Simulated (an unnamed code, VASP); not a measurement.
# Cross-check of Ta20F (Ta(100)-p(2x2)-F, top site) between VASP and the unnamed code, part 2 of 3

One calculation is typed for both programs; each brings its own data sets. How far apart do they land? Of the first pair: The structure shown is the start of the unnamed-code relaxation below; VASP solves that cell, so the two are compared at the walk's first step.

VASP 6.6.1 and the unnamed code.

So far: The structure; the unnamed code: relaxation, PBE.

**3. VASP: single point, PBE, start cell, pair 1**

Level of this step: PBE; plane waves and PAW (Ta_pv, F) (VASP).

The same cell, functional, mesh and smearing now go to VASP, with its own data sets.

Lines of VASP's logs that name or quote its potential files are left out.

The input, INCAR:

```
SYSTEM = Ta20F
PREC = Accurate
ENCUT = 520
EDIFF = 1E-06
NELM = 120
ISMEAR = -1
SIGMA = 0.1
LREAL = .FALSE.
ALGO = Normal
GGA = PE
NBANDS = 140
LASPH = .TRUE.
LORBIT = 11
LWAVE = .FALSE.
LCHARG = .FALSE.
ISIF = 2
LDIPOL = .TRUE.
IDIPOL = 3
DIPOL = 0.5 0.5 0.464
LVHAR = .TRUE.
GGA_COMPAT = .FALSE.
NELMDL = -8
KPAR = 4
```

The input, POSCAR:

```
Ta20F
1.0
    6.6200000000      0.0000000000      0.0000000000
    0.0000000000      6.6200000000      0.0000000000
    0.0000000000      0.0000000000     25.9349548592
Ta F
20 1
Direct
    0.0000000000      0.0000000000      0.3277430035
    0.0000000000      0.5000000000      0.3277430035
    0.5000000000      0.0000000000      0.3277430035
    0.5000000000      0.5000000000      0.3277430035
    0.2500000000      0.2500000000      0.3915564941
    0.2500000000      0.7500000000      0.3915564941
    0.7500000000      0.2500000000      0.3915564941
    0.7500000000      0.7500000000      0.3915564941
    0.0000000000      0.0000000000      0.4553699848
    0.0000000000      0.5000000000      0.4553699848
    0.5000000000      0.0000000000      0.4553699848
    0.5000000000      0.5000000000      0.4553699848
    0.2500000000      0.2500000000      0.5191834755
    0.2500000000      0.7500000000      0.5191834755
    0.7500000000      0.2500000000      0.5191834755
    0.7500000000      0.7500000000      0.5191834755
    0.0000000000      0.0000000000      0.5829969661
    0.0000000000      0.5000000000      0.5829969661
    0.5000000000      0.0000000000      0.5829969661
    0.5000000000      0.5000000000      0.5829969661
    0.0000000000      0.0000000000      0.6722570020
```

The input, KPOINTS:

```
Automatic mesh
0
Gamma
4 4 1
0 0 0
```

The projector-augmented-wave data sets are Ta_pv and F (PBE family, release 64).

On the command line:

```
mpirun -np 4 vasp_std
```

Numbers of over 12 decimals in the logs are rounded to 6 here.

The program printed:

```text
[banner, memory and clock lines left out]
running    4 mpi-ranks, on    1 nodes
 distrk:  each k-point on    1 cores,    4 groups
 distr:  one band on    1 cores,    1 groups

 POSCAR found type information on POSCAR TaF
 POSCAR found :  2 types and      21 ions
|                                                                             |
|               ----> ADVICE to this user running VASP <----                  |
|                                                                             |
|     You have a (more or less) 'large supercell' and for larger cells it     |
|     might be more efficient to use real-space projection operators.         |
|     Therefore, try LREAL= Auto in the INCAR file.                           |
|     Mind: For very accurate calculation, you might also keep the            |
|     reciprocal projection scheme (i.e. LREAL=.FALSE.).                      |
|                                                                             |

 LDA part: xc-table for (Slater+PW92), standard interpolation
 POSCAR, INCAR and KPOINTS ok, starting setup
 FFT: planning ... GRIDC
 FFT: planning ... GRID_SOFT
 FFT: planning ... GRID
 WAVECAR not read
 entering main loop
       N       E                     dE             d eps       ncg     rms          rms(c)
DAV:   1     0.193703022800E+04    0.19370E+04   -0.12409E+05  2120   0.139E+03
DAV:   2    -0.137234360861E+03   -0.20743E+04   -0.20214E+04  1960   0.372E+02
DAV:   3    -0.248539240200E+03   -0.11130E+03   -0.10717E+03  2012   0.720E+01
DAV:   4    -0.255107138495E+03   -0.65679E+01   -0.64154E+01  2240   0.140E+01
DAV:   5    -0.255371427541E+03   -0.26429E+00   -0.26271E+00  2264   0.257E+00
DAV:   6    -0.255384235496E+03   -0.12808E-01   -0.12764E-01  2336   0.468E-01
DAV:   7    -0.255384896323E+03   -0.66083E-03   -0.65969E-03  2240   0.942E-02
DAV:   8    -0.255384945333E+03   -0.49010E-04   -0.48949E-04  2088   0.209E-02    0.556E+01
DAV:   9    -0.267312834163E+03   -0.11928E+02   -0.28416E+02  2168   0.447E+01    0.354E+01
DAV:  10    -0.301421645231E+03   -0.34109E+02   -0.71340E+02  2316   0.452E+01    0.361E+01
DAV:  11    -0.315091300382E+03   -0.13670E+02   -0.76965E+02  2336   0.595E+01    0.533E+01
DAV:  12    -0.256094624476E+03    0.58997E+02   -0.19762E+02  2272   0.218E+01    0.246E+01
DAV:  13    -0.234617643248E+03    0.21477E+02   -0.49569E+01  2280   0.139E+01    0.134E+01
DAV:  14    -0.229478938166E+03    0.51387E+01   -0.12936E+01  2256   0.880E+00    0.762E+00
[...]
DAV:  31    -0.227297426155E+03   -0.67369E-05   -0.42504E-06  1664   0.722E-03    0.130E-02
DAV:  32    -0.227297445730E+03   -0.19575E-04   -0.72078E-06  1824   0.917E-03    0.816E-03
DAV:  33    -0.227297469003E+03   -0.23273E-04   -0.86050E-06  1752   0.798E-03    0.397E-03
DAV:  34    -0.227297480425E+03   -0.11422E-04   -0.34030E-06  1520   0.454E-03    0.226E-03
DAV:  35    -0.227297485285E+03   -0.48602E-05   -0.12272E-06  1224   0.255E-03    0.142E-03
DAV:  36    -0.227297487258E+03   -0.19730E-05   -0.29496E-07  1112   0.138E-03    0.936E-04
DAV:  37    -0.227297488826E+03   -0.15685E-05   -0.30541E-07  1128   0.111E-03    0.815E-04
DAV:  38    -0.227297488812E+03    0.13879E-07   -0.24727E-07  1128   0.874E-04
   1 F= -.22729749E+03 E0= -.22690865E+03  d E =-.777680E+00
```

Parts of OUTCAR (step 3):

```text
ion  position               nearest neighbor table
   1  0.000  0.000  0.328-   5 2.87   6 2.87   7 2.87   8 2.87   9 3.31   3 3.31   2 3.31   2 3.31
                             3 3.31
   2  0.000  0.500  0.328-   5 2.87   6 2.87   7 2.87   8 2.87  10 3.31   4 3.31   1 3.31   1 3.31
                             4 3.31
   3  0.500  0.000  0.328-   5 2.87   6 2.87   7 2.87   8 2.87  11 3.31   4 3.31   1 3.31   4 3.31
                             1 3.31
   4  0.500  0.500  0.328-   5 2.87   6 2.87   7 2.87   8 2.87  12 3.31   3 3.31   2 3.31   3 3.31
                             2 3.31
   5  0.250  0.250  0.392-   1 2.87   2 2.87   3 2.87   4 2.87   9 2.87  10 2.87  11 2.87  12 2.87
                             6 3.31   7 3.31   6 3.31   7 3.31  13 3.31
   6  0.250  0.750  0.392-   1 2.87   2 2.87   3 2.87   4 2.87   9 2.87  10 2.87  11 2.87  12 2.87
                             5 3.31   8 3.31   5 3.31   8 3.31  14 3.31
   7  0.750  0.250  0.392-   1 2.87   2 2.87   3 2.87   4 2.87   9 2.87  10 2.87  11 2.87  12 2.87
                             5 3.31   8 3.31   8 3.31   5 3.31  15 3.31
   8  0.750  0.750  0.392-   1 2.87   2 2.87   3 2.87   4 2.87   9 2.87  10 2.87  11 2.87  12 2.87
                             6 3.31   7 3.31   7 3.31   6 3.31  16 3.31
   9  0.000  0.000  0.455-   5 2.87   6 2.87   7 2.87   8 2.87  13 2.87  14 2.87  15 2.87  16 2.87
                            17 3.31   1 3.31  11 3.31  10 3.31  10 3.31  11 3.31
  10  0.000  0.500  0.455-   5 2.87   6 2.87   7 2.87   8 2.87  13 2.87  14 2.87  15 2.87  16 2.87
                            18 3.31   2 3.31  12 3.31   9 3.31   9 3.31  12 3.31
  11  0.500  0.000  0.455-   5 2.87   6 2.87   7 2.87   8 2.87  13 2.87  14 2.87  15 2.87  16 2.87
                            19 3.31   3 3.31  12 3.31   9 3.31  12 3.31   9 3.31
  12  0.500  0.500  0.455-   5 2.87   6 2.87   7 2.87   8 2.87  13 2.87  14 2.87  15 2.87  16 2.87
                            20 3.31   4 3.31  11 3.31  10 3.31  11 3.31  10 3.31
  13  0.250  0.250  0.519-  17 2.87  18 2.87  19 2.87  20 2.87   9 2.87  10 2.87  11 2.87  12 2.87
                            14 3.31  15 3.31  14 3.31  15 3.31   5 3.31
  14  0.250  0.750  0.519-  17 2.87  18 2.87  19 2.87  20 2.87   9 2.87  10 2.87  11 2.87  12 2.87
                            13 3.31  16 3.31  13 3.31  16 3.31   6 3.31
  15  0.750  0.250  0.519-  17 2.87  18 2.87  19 2.87  20 2.87   9 2.87  10 2.87  11 2.87  12 2.87
                            13 3.31  16 3.31  16 3.31  13 3.31   7 3.31
  16  0.750  0.750  0.519-  17 2.87  18 2.87  19 2.87  20 2.87   9 2.87  10 2.87  11 2.87  12 2.87
                            14 3.31  15 3.31  15 3.31  14 3.31   8 3.31
  17  0.000  0.000  0.583-  21 2.31  14 2.87  15 2.87  16 2.87  13 2.87   9 3.31  19 3.31  18 3.31
                            18 3.31  19 3.31
  18  0.000  0.500  0.583-  13 2.87  14 2.87  15 2.87  16 2.87  10 3.31  17 3.31  20 3.31  17 3.31
                            20 3.31
  19  0.500  0.000  0.583-  13 2.87  14 2.87  15 2.87  16 2.87  11 3.31  17 3.31  20 3.31  20 3.31
                            17 3.31
  20  0.500  0.500  0.583-  13 2.87  14 2.87  15 2.87  16 2.87  12 3.31  18 3.31  19 3.31  19 3.31
                            18 3.31
  21  0.000  0.000  0.672-  17 2.31

  LATTYP: Found a simple tetragonal cell.
 ALAT       =     6.6200000000
 C/A-ratio  =     3.9176668972

 Subroutine GETGRP returns: Found  8 space group operations
 (whereof  8 operations were pure point group operations)

The static configuration has the point symmetry C_4v.

 Found      6 irreducible k-points:

   k-points           NKPTS =      6   k-points in BZ     NKDIM =      6   number of bands    NBANDS=    140

   dimension x,y,z NGX =    50 NGY =   50 NGZ =  196
   dimension x,y,z NGXF=   100 NGYF=  100 NGZF=  392

   ENCUT  =  520.0 eV  38.22 Ry    6.18 a.u.  12.31 12.31 48.22*2*pi/ulx,y,z

   NELECT =     227.0000    total number of electrons

 k-points in reciprocal lattice and weights: Automatic mesh
   0.00000000  0.00000000  0.00000000       0.062
   0.25000000  0.00000000  0.00000000       0.250
   0.50000000  0.00000000  0.00000000       0.125
   0.25000000  0.25000000  0.00000000       0.250
   0.50000000  0.25000000  0.00000000       0.250
   0.50000000  0.50000000  0.00000000       0.062

 dipolmoment           0.000000      0.000000      0.297075 electrons x Angstroem

 average (electrostatic) potential at core
       1 -44.2304       2 -44.2393       3 -44.2393       4 -44.2371       5 -43.2255
       6 -43.2255       7 -43.2255       8 -43.2255       9 -43.0971      10 -43.1388
      11 -43.1388      12 -43.1360      13 -43.1764      14 -43.1764      15 -43.1764
      16 -43.1764      17 -44.4444      18 -44.2800      19 -44.2800      20 -44.2220
      21 -79.5103

 E-fermi :  -1.0193

 k-point     1 :       0.0000    0.0000    0.0000
  band No.  band energies     occupation
    ...
    108      -1.2025      1.72410
    109      -1.2001      1.71818
    110      -1.1230      1.47674
    111      -1.0057      0.93218
    112      -1.0057      0.93218
    113      -0.5467      0.01757
    114      -0.5467      0.01757
    115      -0.5308      0.01500
    116      -0.5308      0.01500
    117      -0.4599      0.00741
    ...

 k-point     2 :       0.2500    0.0000    0.0000
  band No.  band energies     occupation
    ...
    109      -1.2059      1.73196
    110      -1.0268      1.03738
    111      -1.0184      0.99581
    112      -1.0147      0.97728
    113      -0.9547      0.68805
    114      -0.9047      0.48248
    115      -0.8770      0.38848
    116      -0.7987      0.19853
    117      -0.7107      0.08740
    118      -0.5746      0.02317
    ...

 k-point     3 :       0.5000    0.0000    0.0000
  band No.  band energies     occupation
    ...
    110      -1.5306      1.98804
    111      -1.2088      1.73881
    112      -1.1562      1.59465
    113      -1.1542      1.58788
    114      -1.1489      1.57050
    115      -0.8324      0.26732
    116      -0.8224      0.24495
    117      -0.7760      0.16149
    118      -0.7589      0.13781
    119      -0.7589      0.13774
    ...

  Total      -21.7520535    -21.7520535    -22.5113419      0.0000000      0.0000000      0.0000000
  in kB      -30.6626277    -30.6626277    -31.7329532      0.0000000      0.0000000      0.0000000
  external PRESSURE =     -31.0194029 kB  Pullay stress =       0.0000000 kB

  energy-cutoff  :      520.00
  volume of cell :     1136.58
      direct lattice vectors                 reciprocal lattice vectors
     6.620000000  0.000000000  0.000000000     0.151057402  0.000000000  0.000000000
     0.000000000  6.620000000  0.000000000     0.000000000  0.151057402  0.000000000
     0.000000000  0.000000000 25.934954859     0.000000000  0.000000000  0.038558000

 POSITION                                       TOTAL-FORCE (eV/Angst)
 -----------------------------------------------------------------------------------
      0.00000      0.00000      8.50000        -0.000000      0.000000      1.255810
      0.00000      3.31000      8.50000        -0.000000      0.000000      1.298923
      3.31000      0.00000      8.50000        -0.000000      0.000000      1.298923
      3.31000      3.31000      8.50000        -0.000000      0.000000      1.281799
      1.65500      1.65500     10.15500         0.011755      0.011755     -1.417000
      1.65500      4.96500     10.15500         0.011755     -0.011755     -1.417000
      4.96500      1.65500     10.15500        -0.011755      0.011755     -1.417000
      4.96500      4.96500     10.15500        -0.011755     -0.011755     -1.417000
      0.00000      0.00000     11.81000        -0.000000      0.000000     -0.014570
      0.00000      3.31000     11.81000        -0.000000      0.000000      0.006878
      3.31000      0.00000     11.81000        -0.000000      0.000000      0.006878
      3.31000      3.31000     11.81000        -0.000000      0.000000      0.026862
      1.65500      1.65500     13.46500         0.037965      0.037965      1.404435
      1.65500      4.96500     13.46500         0.037965     -0.037965      1.404435
      4.96500      1.65500     13.46500        -0.037965      0.037965      1.404435
      4.96500      4.96500     13.46500        -0.037965     -0.037965      1.404435
      0.00000      0.00000     15.12000        -0.000000      0.000000      2.509814
      0.00000      3.31000     15.12000        -0.000000      0.000000     -1.495509
      3.31000      0.00000     15.12000        -0.000000      0.000000     -1.495509
      3.31000      3.31000     15.12000        -0.000000      0.000000     -1.562613
      0.00000      0.00000     17.43496        -0.000000      0.000000     -3.067424
 -----------------------------------------------------------------------------------
    total drift:                                0.000000      0.000000     -0.000278

  FREE ENERGIE OF THE ION-ELECTRON SYSTEM (eV)
  ---------------------------------------------------
  free  energy   TOTEN  =      -227.2974888124 eV

  energy  without entropy=     -226.5198092869  energy(sigma->0) =     -226.90864905

 vacuum level on the upper side and lower side of the slab         4.168         2.941

 total charge
# of ion       s       p       d       tot
------------------------------------------
    1        0.372   6.066   2.255   8.693
    2        0.372   6.066   2.254   8.692
    3        0.372   6.066   2.254   8.692
    4        0.372   6.066   2.254   8.692
    5        0.372   6.173   2.353   8.898
    6        0.372   6.173   2.353   8.898
    7        0.372   6.173   2.353   8.898
    8        0.372   6.173   2.353   8.898
    9        0.365   6.180   2.364   8.909
   10        0.365   6.178   2.365   8.908
   11        0.365   6.178   2.365   8.908
   12        0.365   6.178   2.366   8.908
   13        0.368   6.175   2.358   8.901
   14        0.368   6.175   2.358   8.901
   15        0.368   6.175   2.358   8.901
   16        0.368   6.175   2.358   8.901
   17        0.357   6.107   2.147   8.611
   18        0.372   6.057   2.267   8.697
   19        0.372   6.057   2.267   8.697
   20        0.376   6.062   2.263   8.700
   21        1.740   4.254   0.000   5.993
--------------------------------------------------
tot          9.124 126.909  46.262 182.294

[... 3 further parts left out ...]
```

This run has no spin polarisation. Its electron count is odd, so without a moment it is a metal by construction.

**4. Differences**

Known differences besides the potentials themselves: the data sets hold 267 valence electrons in the unnamed code (on its default PAW (the set named soft_2) files) and 227 in VASP; the cutoff is 420 eV in the unnamed code and 520 eV in VASP. Total energies have different zeros and are not compared.

Forces on 8 of the 21 atoms, those with the largest forces and the largest differences (eV/Å; atoms numbered as in POSCAR):

```csv
atom,"unnamed code x, y, z","VASP x, y, z"
Ta6,"0.012, -0.012, -1.407","0.012, -0.012, -1.417"
Ta8,"-0.012, -0.012, -1.407","-0.012, -0.012, -1.417"
Ta13,"0.039, 0.039, 1.393","0.038, 0.038, 1.404"
Ta17,"0.000, 0.000, 2.549","0.000, 0.000, 2.510"
Ta18,"0.000, 0.000, -1.495","0.000, 0.000, -1.496"
Ta19,"0.000, 0.000, -1.495","0.000, 0.000, -1.496"
Ta20,"0.000, 0.000, -1.562","0.000, 0.000, -1.563"
F21,"0.000, 0.000, -3.102","0.000, 0.000, -3.067"
```

The forces differ by 7.6 meV/Å r.m.s., which is 0.9 % of the r.m.s. force of 0.847 eV/Å (both taken over all components). Where the cell holds vacuum, a pressure given here is an average over it and none of the material.

**5. The unnamed code: relaxation, PBE**

This run makes the geometry at which the two programs are then compared.

The structure compared here is the end of the unnamed-code relaxation.

This is the run of step 2 again, met here at its other cell.

[end of part 2 of 3]

[Lines on the potential files, build, host, timing and source positions are cut from VASP's logs without a mark.]

[Logs are printed without paths, hosts, clocks, repeated set-up lines and the standing remarks that a program may print on its own settings, such as how far it seeks lower states.]

[Hosts, paths, dates, database ids (printed as entryN), source tags and the programs' standing remarks are cut or masked in the printed files.]

[VASP runs that did not converge can be left out without a line of their own.]
